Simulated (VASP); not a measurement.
Level of theory: PBE GGA, VASP's PBE PAW potentials (set 64) (plane waves; VASP 6.6.1).

The input files of a VASP run:

INCAR:
```
! general
SYSTEM    =Ga36N35O
PREC      =Normal
ENCUT     =400
LREAL     =Auto
LASPH     =.TRUE.   ! aspherical one-centre terms
ISYM      =0
NELECT    =287.0

! electronic loop
EDIFF     =1E-6
NELM      =100
NELMIN    =4
ALGO      =Fast
LMAXMIX   =4   ! l cut-off of mixed one-centre charges

! smearing
ISMEAR    =0
SIGMA     =0.05

! functional
GGA       =PE   ! PBE

! spin
ISPIN     =2   ! spin-polarised
MAGMOM    =72*0.0139
NUPDOWN   =1

! output
LWAVE     =.TRUE.
LCHARG    =.FALSE.
LORBIT    =11

! other
LHYPERFINE=.TRUE.
```

### KPOINTS
```
Automatic mesh
0
Gamma
1 1 1
0 0 0
```

POSCAR:
```
Ga36N35O
1
    4.8683178927    -8.4321738171     0.0000000000
    4.8683178927     8.4321738171     0.0000000000
    0.0000000000     0.0000000000    10.5562839806
Ga N O
36 35 1
Direct
  0.2210312376   0.1106420101   0.2496857767
  0.1108206916   0.2220604678   0.0000999893
  0.2215998772   0.1109055393   0.7507226921
  0.1091988326   0.2212152285   0.5009785469
  0.2214111100   0.4435377741   0.2497991795
  0.1113153631   0.5556717633   0.0002690351
  0.2212226864   0.4435823196   0.7507065945
  0.1111398477   0.5554981040   0.5003707092
  0.2222825727   0.7776491772   0.2503074348
  0.1112193562   0.8888185605   0.0000664331
  0.2222770818   0.7777754113   0.7503986504
  0.1110957063   0.8888451255   0.5002038867
  0.5559105151   0.1104050847   0.2498328700
  0.4443653719   0.2217905753   0.0002276348
  0.5558693118   0.1106329812   0.7506196894
  0.4393895060   0.2126585691   0.5024699012
  0.5557478407   0.4441161405   0.2427581981
  0.4442442988   0.5555266677   0.0000411289
  0.5556060208   0.4441673216   0.7513014975
  0.4396531382   0.5590417158   0.5026638994
  0.5558531980   0.7780713729   0.2498629030
  0.4444070825   0.8887697222   0.0003398646
  0.5557562927   0.7779814981   0.7506474643
  0.4440657328   0.8883269404   0.5003376435
  0.8883854625   0.1108724356   0.2500226596
  0.7777432637   0.2221687083   0.0003863062
  0.8884140228   0.1110424887   0.7506242161
  0.7777501411   0.2220506953   0.5008301398
  0.8896137588   0.4439874081   0.2497362755
  0.7781207482   0.5556802059   0.0001124044
  0.8890893481   0.4441965597   0.7506829836
  0.7868822126   0.5603842520   0.5024673933
  0.8893116755   0.7786380930   0.2495589226
  0.7777149861   0.8889565097   0.0002195943
  0.8889857194   0.7786205770   0.7507156546
  0.7776179163   0.8894341223   0.5008179273
  0.2221197710   0.1121330923   0.4380234541
  0.1105716978   0.2218381406   0.1881744185
  0.2225310315   0.1112900043   0.9386388099
  0.1105838451   0.2218022912   0.6887283677
  0.2222045139   0.4432195665   0.4382075918
  0.1114422123   0.5555329945   0.1884054754
  0.2224235667   0.4444912870   0.9385830674
  0.1110159484   0.5553759901   0.6883440722
  0.2220515901   0.7776098105   0.4384824978
  0.1112122478   0.8887882397   0.1882612209
  0.2223648172   0.7777938184   0.9383634608
  0.1109633681   0.8889238509   0.6883007284
  0.5556390311   0.1115568433   0.4381208549
  0.4444008719   0.2220835047   0.1899290570
  0.5554245264   0.1110647032   0.9384922436
  0.4448230802   0.2228335214   0.6881174409
  0.4446154587   0.5550565423   0.1897224203
  0.5556355545   0.4442889085   0.9392409947
  0.4445872197   0.5545292944   0.6882295678
  0.5556092748   0.7765862151   0.4381677971
  0.4444798307   0.8885629670   0.1884764221
  0.5553000387   0.7773089646   0.9385134824
  0.4445898448   0.8886761024   0.6882799688
  0.8879044166   0.1107985409   0.4381391402
  0.7776604493   0.2222171590   0.1883187082
  0.8886409140   0.1110598927   0.9383805124
  0.7776188197   0.2224394010   0.6886102388
  0.8879649008   0.4439890275   0.4380362031
  0.7778247991   0.5554011564   0.1898371969
  0.8888741834   0.4445894695   0.9385877451
  0.7769352246   0.5553700943   0.6880674426
  0.8878407605   0.7776529619   0.4379522325
  0.7776002456   0.8887474751   0.1882171131
  0.8887600923   0.7776100175   0.9385834885
  0.7775413134   0.8888592281   0.6885544544
  0.5554726115   0.4440407964   0.4380300095
```

POTCAR, in this order: Ga N O (PBE.64 set). Program: vasp_gam. Read from the step before: WAVECAR.

Output

**OUTCAR**
```
 ion  position               nearest neighbor table
   1  0.221  0.111  0.250-  38 1.98  46 1.98  50 1.99  37 1.99   2 3.23  33 3.23  10 3.23  14 3.24
                            12 3.24   5 3.24  25 3.24  16 3.24   9 3.25   4 3.25  17 3.25  13 3.26
   2  0.111  0.222  0.000-  62 1.98  43 1.98  39 1.99  38 1.99   7 3.23   3 3.23   1 3.23   5 3.23
                            27 3.23  25 3.24  34 3.24  26 3.24   6 3.25  10 3.25  18 3.25  14 3.25
   3  0.222  0.111  0.751-  40 1.98  39 1.98  48 1.98  52 1.99  16 3.20   2 3.23  10 3.23  14 3.24
                             4 3.24  35 3.24  12 3.24   7 3.24  27 3.24  11 3.25  19 3.25  15 3.26
   4  0.109  0.221  0.501-  60 1.98  40 1.98  41 1.99  37 1.99  27 3.23  36 3.23  28 3.23   7 3.24
                             3 3.24  25 3.24   8 3.25  12 3.25   5 3.25   1 3.25  20 3.25  16 3.26
   5  0.221  0.444  0.250-  38 1.98  42 1.98  53 1.99  41 1.99   2 3.23   6 3.23  29 3.23  18 3.24
                             1 3.24  25 3.24   8 3.24  20 3.24   4 3.25   9 3.25  17 3.25  21 3.26
   6  0.111  0.556  0.000-  47 1.98  43 1.98  66 1.99  42 1.99  29 3.23   7 3.23   5 3.23  31 3.23
                            11 3.23   9 3.24  18 3.24  22 3.24  10 3.24  30 3.24   2 3.25  26 3.25
   7  0.221  0.444  0.751-  40 1.98  43 1.98  44 1.98  55 2.00  20 3.20   2 3.23   6 3.23  18 3.23
                             4 3.24  31 3.24   8 3.24  27 3.24   3 3.24  11 3.25  19 3.25  23 3.26
   8  0.111  0.555  0.500-  45 1.98  44 1.98  64 1.99  41 1.99  32 3.18  20 3.18   9 3.24  11 3.24
                             7 3.24  31 3.24  29 3.24  24 3.24   5 3.24   4 3.25  12 3.25  28 3.25
   9  0.222  0.778  0.250-  42 1.98  57 1.98  46 1.98  45 1.99  24 3.23   6 3.24  22 3.24  12 3.24
                             8 3.24  10 3.24  29 3.24  13 3.24  21 3.25  33 3.25   1 3.25   5 3.25
  10  0.111  0.889  0.000-  47 1.98  39 1.98  70 1.98  46 1.99   3 3.23  33 3.23  35 3.23   1 3.23
                            11 3.23   9 3.24  14 3.24  30 3.24   6 3.24  22 3.24   2 3.25  34 3.25
  11  0.222  0.778  0.750-  47 1.98  59 1.99  44 1.99  48 1.99  10 3.23   6 3.23  24 3.24  22 3.24
                             8 3.24  12 3.24  15 3.24  23 3.25  31 3.25   3 3.25   7 3.25  35 3.25
  12  0.111  0.889  0.500-  45 1.98  48 1.99  68 1.99  37 1.99  16 3.17  32 3.18   9 3.24  11 3.24
                             1 3.24  33 3.24   3 3.24  35 3.24  24 3.24   4 3.25   8 3.25  36 3.25
  13  0.556  0.110  0.250-  61 1.98  57 1.98  50 1.99  49 1.99  22 3.23  26 3.23  25 3.23  21 3.24
                            14 3.24  24 3.24  28 3.24  16 3.24   9 3.24  29 3.25  17 3.25   1 3.26
  14  0.444  0.222  0.000-  39 1.98  51 1.98  54 1.98  50 2.00  17 3.17  19 3.23   3 3.24  15 3.24
                            13 3.24   1 3.24  22 3.24  10 3.24  26 3.24   2 3.25  18 3.25  30 3.25
  15  0.556  0.111  0.751-  63 1.98  51 1.98  59 1.98  52 1.99  16 3.20  22 3.23  26 3.23  28 3.23
                            14 3.24  27 3.24  23 3.24  24 3.24  11 3.24  31 3.25  19 3.25   3 3.26
  16  0.439  0.213  0.502-  37 1.96  49 1.96  52 1.96  72 2.07  12 3.17  24 3.18   3 3.20  15 3.20
                             1 3.24  13 3.24  28 3.25   4 3.26  19 3.27
  17  0.556  0.444  0.243-  50 1.95  65 1.95  53 1.95  72 2.06  14 3.17  30 3.17  18 3.18  13 3.25
                            21 3.25  29 3.25  33 3.25   5 3.25   1 3.25  32 3.36
  18  0.444  0.556  0.000-  58 1.98  43 1.98  54 1.98  53 2.00  17 3.18  19 3.23  23 3.23   7 3.23
                            21 3.24   5 3.24   6 3.24  22 3.24   2 3.25  34 3.25  14 3.25  30 3.25
  19  0.556  0.444  0.751-  55 1.98  52 1.98  67 1.98  54 1.98  30 3.23  14 3.23  18 3.23  31 3.25
                             3 3.25  15 3.25  23 3.25  35 3.25   7 3.25  20 3.27  32 3.27  16 3.27
  20  0.440  0.559  0.503-  41 1.96  56 1.96  55 1.96  72 2.06   8 3.18  24 3.18   7 3.20  23 3.20
...
```

File OSZICAR:
```
       N       E                     dE             d eps       ncg     rms          rms(c)
DAV:   1    -0.438658558649E+03   -0.43866E+03   -0.31008E-05   896   0.154E-02    0.826E-03
RMM:   2    -0.438658555846E+03    0.28033E-05   -0.13662E-05   672   0.551E-03    0.131E-03
RMM:   3    -0.438658556084E+03   -0.23871E-06   -0.33951E-06   631   0.332E-03    0.139E-03
RMM:   4    -0.438658556068E+03    0.16071E-07   -0.40837E-07   553   0.127E-03
   1 F= -.43865856E+03 E0= -.43864313E+03  d E =-.308570E-01  mag=     1.0000
```

File OUTCAR:
```
------------------------ aborting loop because EDIFF is reached ----------------------------------------
  FORCE on cell =-STRESS in cart. coord.  units (eV):
  Direction    XX          YY          ZZ          XY          YZ          ZX
  --------------------------------------------------------------------------------------
  Total      -26.5466812    -26.1363147    -34.2229997     -0.0012865      0.0048364      0.0196739
  in kB      -49.0751095    -48.3164918    -63.2658162     -0.0023782      0.0089408      0.0363699
  external PRESSURE =     -53.5524725 kB  Pullay stress =       0.0000000 kB
  volume of cell :      866.68
      direct lattice vectors                 reciprocal lattice vectors
     4.868317893 -8.432173817  0.000000000     0.102704879 -0.059296690  0.000000000
     4.868317893  8.432173817  0.000000000     0.102704879  0.059296690  0.000000000
     0.000000000  0.000000000 10.556283981     0.000000000  0.000000000  0.094730305
 POSITION                                       TOTAL-FORCE (eV/Angst)
 -----------------------------------------------------------------------------------
      1.61469     -0.93082      2.63575        -0.009601     -0.014410     -0.002337
      1.62057      0.93799      0.00106        -0.000084     -0.003516      0.006752
      1.61874     -0.93339      7.92484        -0.008412      0.001041     -0.006735
      1.60856      0.94454      5.28847         0.015463     -0.012995     -0.000118
      3.23718      1.87301      2.63695        -0.010452      0.009923      0.006412
      3.24711      3.74689      0.00284        -0.013776      0.014111      0.001538
      3.23648      1.87498      7.92467         0.014912      0.005832      0.002289
      3.24541      3.74691      5.28206         0.011092      0.008207      0.002375
      4.86799      4.68295      2.64232        -0.000331      0.010710      0.008737
      4.86850      6.55685      0.00070         0.001557     -0.007747      0.013238
      4.86857      4.68406      7.92142        -0.008028      0.003344      0.002514
      4.86803      6.55812      5.28029        -0.009047      0.001376      0.011857
      3.24384     -3.75658      2.63731         0.000021     -0.000360     -0.001448
      3.24306     -1.87679      0.00240        -0.007606      0.002224     -0.001941
      3.24475     -3.75431      7.92375        -0.003211      0.009147     -0.005144
      3.17438     -1.91183      5.30421         0.016565      0.011037      0.005985
      4.86766     -0.94130      2.56262         0.000120      0.010535     -0.017234
      4.86720      0.93835      0.00043         0.002219     -0.001683     -0.003797
      4.86721     -0.93967      7.93095         0.001815      0.011559     -0.013818
      4.86196      1.00671      5.30626         0.000878      0.012910     -0.009971
      6.49397      1.87378      2.63762         0.010828      0.007140     -0.007449
      6.49033      3.74694      0.00359         0.007874      0.002760      0.001681
      6.49306      1.87384      7.92405         0.004881      0.003688     -0.002218
      6.48651      3.74609      5.28171         0.010440      0.002856      0.002303
      4.86471     -6.55612      2.63931         0.005856     -0.019003      0.017245
      4.86789     -4.68470      0.00408         0.002474     -0.006454     -0.004707
      4.86567     -6.55493      7.92380         0.005898     -0.012228     -0.004539
      4.86735     -4.68575      5.28691        -0.014048     -0.016490     -0.003395
      6.49239     -3.75760      2.63629        -0.009419      0.005490     -0.001295
      6.49337     -1.87566      0.00119         0.009428     -0.001365     -0.001512
      6.49086     -3.75141      7.92442         0.001975      0.006448      0.002463
      6.55892     -1.90987      5.30419        -0.015714      0.000143     -0.003696
      8.12011     -0.93322      2.63441         0.005533      0.002217      0.011493
      8.11389      0.93801      0.00232        -0.000975      0.000038      0.002728
      8.11844     -0.93062      7.92477        -0.001232     -0.017626     -0.001785
      8.11574      0.94285      5.28678         0.004844     -0.007034     -0.001258
      1.62725     -0.92743      4.62390        -0.009615     -0.020919      0.005374
      1.61828      0.93822      1.98642         0.013470     -0.001698     -0.002867
      1.62515     -0.93800      9.90854        -0.002369     -0.006135     -0.014774
      1.61816      0.93781      7.27041         0.009728     -0.004572      0.001226
      3.23950      1.86364      4.62584         0.015666      0.009871     -0.008098
      3.24705      3.74465      1.98886        -0.009983     -0.004160      0.008682
      3.24675      1.87251      9.90795        -0.000057     -0.003333     -0.009989
      3.24421      3.74692      7.26636         0.000890     -0.005079      0.000190
      4.86667      4.68456      4.62875        -0.003276      0.003010     -0.003595
      4.86832      6.55666      1.98734        -0.003735      0.000863      0.010950
      4.86909      4.68347      9.90563        -0.007381      0.005477     -0.013649
      4.86777      6.55990      7.26590         0.006143     -0.007646     -0.002379
      3.24812     -3.74458      4.62493         0.018875      0.005585      0.002213
      3.24466     -1.87462      2.00495         0.000122      0.003840     -0.003451
      3.24468     -3.74692      9.90699        -0.005545      0.009691      0.009048
      3.25036     -1.87185      7.26396         0.006446      0.015575     -0.019434
      4.86672      0.93126      2.00276        -0.013103     -0.000649      0.010963
      4.86795     -0.93889      9.91489        -0.002256      0.002247     -0.008301
      4.86402      0.92705      7.26515         0.007651     -0.008101     -0.005542
      6.48555      1.86332      4.62542        -0.003969     -0.003840      0.002149
      6.48968      3.74459      1.98961         0.003241      0.005620      0.003859
      6.48756      1.87202      9.90721        -0.001725      0.001718     -0.001284
      6.49076      3.74461      7.26568        -0.002614      0.012589      0.001654
      4.86200     -6.55269      4.62512         0.017579     -0.014197      0.014650
      4.86772     -4.68359      1.98795        -0.003414      0.002156     -0.000368
      4.86686     -6.55670      9.90581         0.001551     -0.006607      0.005911
      4.86860     -4.68137      7.26917        -0.003804     -0.006785     -0.002199
      6.48438     -3.74368      4.62403        -0.008517      0.013405      0.007263
      6.49057     -1.87551      2.00398        -0.008352      0.006091     -0.003287
      6.49172     -3.74629      9.90800         0.005781      0.007087     -0.001839
      6.48609     -1.86828      7.26344        -0.018689     -0.003329     -0.006734
      8.10815     -0.92912      4.62315        -0.010077     -0.012507     -0.000060
      8.11231      0.93721      1.98687        -0.003689     -0.002173      0.000984
      8.11242     -0.93724      9.90795        -0.005301     -0.012502     -0.005579
      8.11257      0.93865      7.26858        -0.006637      0.001811      0.009344
      4.86595     -0.93961      4.62397         0.004227     -0.004229      0.013756
 -----------------------------------------------------------------------------------
    total drift:                               -0.023645      0.009136     -0.385456
  FREE ENERGIE OF THE ION-ELECTRON SYSTEM (eV)
  ---------------------------------------------------
  free  energy   TOTEN  =      -438.6585560684 eV

  energy  without entropy=     -438.6276990970  energy(sigma->0) =     -438.64312758

 total charge

# of ion       s       p       d       tot
------------------------------------------
    1        0.982   1.337   0.355   2.675
    2        0.983   1.334   0.352   2.669
    3        0.982   1.331   0.351   2.665
    4        0.982   1.336   0.355   2.674
    5        0.982   1.336   0.354   2.673
    6        0.983   1.334   0.352   2.669
    7        0.982   1.332   0.351   2.666
    8        0.981   1.327   0.349   2.658
    9        0.982   1.334   0.353   2.670
   10        0.982   1.334   0.352   2.669
   11        0.982   1.332   0.351   2.665
   12        0.981   1.326   0.349   2.657
...
```
(Selected blocks of OUTCAR.)

OUTCAR:
```
 val. band max:        2.5990532351   @ k =   0.0000   0.0000   0.0000

 cond. band min:       4.0992906793   @ k =   0.0000   0.0000   0.0000


 Fermi energy:         2.7931610810

 spin component 1

 k-point     1 :       0.0000    0.0000    0.0000
  band No.  band energies     occupation
      1     -15.8421      1.00000
      2     -12.8366      1.00000
      3     -12.0456      1.00000
      4     -11.9884      1.00000
      5     -11.6753      1.00000
      6     -11.6740      1.00000
      7     -11.6212      1.00000
      8     -11.6205      1.00000
      9     -11.5876      1.00000
     10     -11.4772      1.00000
     11     -11.0240      1.00000
     12     -11.0154      1.00000
     13     -11.0148      1.00000
     14     -11.0005      1.00000
     15     -10.9992      1.00000
     16     -10.9849      1.00000
     17     -10.9844      1.00000
     18     -10.9325      1.00000
     19     -10.9312      1.00000
     20     -10.9271      1.00000
     21     -10.9232      1.00000
     22     -10.7781      1.00000
     23     -10.5621      1.00000
     24     -10.3258      1.00000
     25     -10.2713      1.00000
     26     -10.2697      1.00000
     27     -10.2238      1.00000
     28     -10.2231      1.00000
     29     -10.2184      1.00000
     30     -10.2156      1.00000
     31     -10.1700      1.00000
     32     -10.1403      1.00000
     33     -10.1396      1.00000
     34     -10.1064      1.00000
     35     -10.1057      1.00000
     36     -10.0730      1.00000
     37      -4.1113      1.00000
     38      -3.4707      1.00000
     39      -3.4674      1.00000
     40      -3.4448      1.00000
     41      -3.2998      1.00000
     42      -3.2545      1.00000
     43      -3.1645      1.00000
     44      -3.1640      1.00000
     45      -3.0760      1.00000
     46      -3.0755      1.00000
     47      -3.0642      1.00000
     48      -2.9657      1.00000
     49      -2.8788      1.00000
...
```

At this cut-off the stress carries a Pulay error, which pulls relaxed volumes low. The cell is charged, with a uniform compensating background.  The supercell is sampled at Γ alone, which is coarse: total energies, pressure and levels can be off, energies of defects by several tenths of an eV.

The cell is a supercell with a defect, built from GaN (wurtzite): O_N, charge +2. O_N is a single donor, which has already given up its extra electron at +1. At +2 a further electron is missing from the valence band, and this hole is spread over many N atoms instead of sitting in a level of the defect. The printed band edges therefore don't mean that all valence states are full.
